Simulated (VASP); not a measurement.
The system is ZrReF.

```
Zr Re F
1.0
     3.53016    0.00000    0.00000
    -1.76508    3.05721    0.00000
     0.00000    0.00000    3.87739
Zr Re F
1 1 1
Direct
  0.66667 0.33333 0.50000
  0.00000 0.00000 0.00000
  0.33333 0.66667 0.00000
```

The cell was built by a generator and needn't be a form met in nature.

| Item | Value |
| --- | --- |
| Program | VASP 6.6.1 |
| Task | relaxation of cell and atoms |
| Functional | RPBE |
| Potentials or basis | VASP PAW PBE potentials, release 64 (Zr_sv, Re, F) |
| Cutoff | 600 eV |
| k mesh | 9 × 9 × 7 |
| Occupations | gaussian, width 0.05 eV |
| Spin | no spin polarisation |

At the start: pressure 40.7 GPa; volume 13.95 Å³/atom.

Where does the relaxation end?

Over 17 steps the energy falls by 857.8 meV/atom and the volume is 15.82 Å³/atom (+13.4 %); space group P-6m2 (No. 187, to 0.05 Å).

The path:
```
step  energy change (eV)  largest force (eV/Å)  pressure (GPa)  volume (Å³)
   1              0.0000                0.0000           40.69        41.85
   2              0.1493                0.0000          -20.94        67.07
   3             -1.0697                0.0000           -2.67        52.13
   4             -1.0723                0.0000           -1.60        51.69
   5             -1.0724                0.0000           -1.10        51.48
   6             -1.2472                0.0000           -1.45        51.24
   7             -1.9180                0.0000           -2.69        49.80
   8             -2.0520                0.0000           19.59        43.30
   9             -2.2186                0.0000           -0.76        48.39
  10             -2.5399                0.0000            6.32        45.76
  11             -2.4623                0.0000           -8.10        49.96
  12             -2.5650                0.0000            0.72        47.26
  13             -2.5654                0.0000            1.20        47.13
  14             -2.5654                0.0000            1.31        47.09
  15             -2.5735                0.0000           -0.04        47.49
  16             -2.5735                0.0000           -0.06        47.50
  17             -2.5735                0.0000            0.03        47.46
```

Final structure:
```yaml
crystal:
  lattice:
    - [4.45328, 0.00000, 0.00000]
    - [-2.22664, 3.85666, 0.00000]
    - [0.00000, 0.00000, 2.76350]
  atoms:
    - { symbol: Zr, position: [0.66667, 0.33333, 0.50000] }
    - { symbol: Re, position: [0.00000, 0.00000, 0.00000] }
    - { symbol: F, position: [0.33333, 0.66667, 0.00000] }
```

Caveat: the PAW data sets were made with another functional, which shifts forces and pressure a little.

Run time: the RPBE cell relaxation behind this (3 atoms in its input) took 7.8 min (wall time) on one MPI rank of Intel Xeon 6975P-C (Granite Rapids). Launch command: `mpirun -np 1 vasp_std > vasp.out`. The host was shared, so the time is rough.
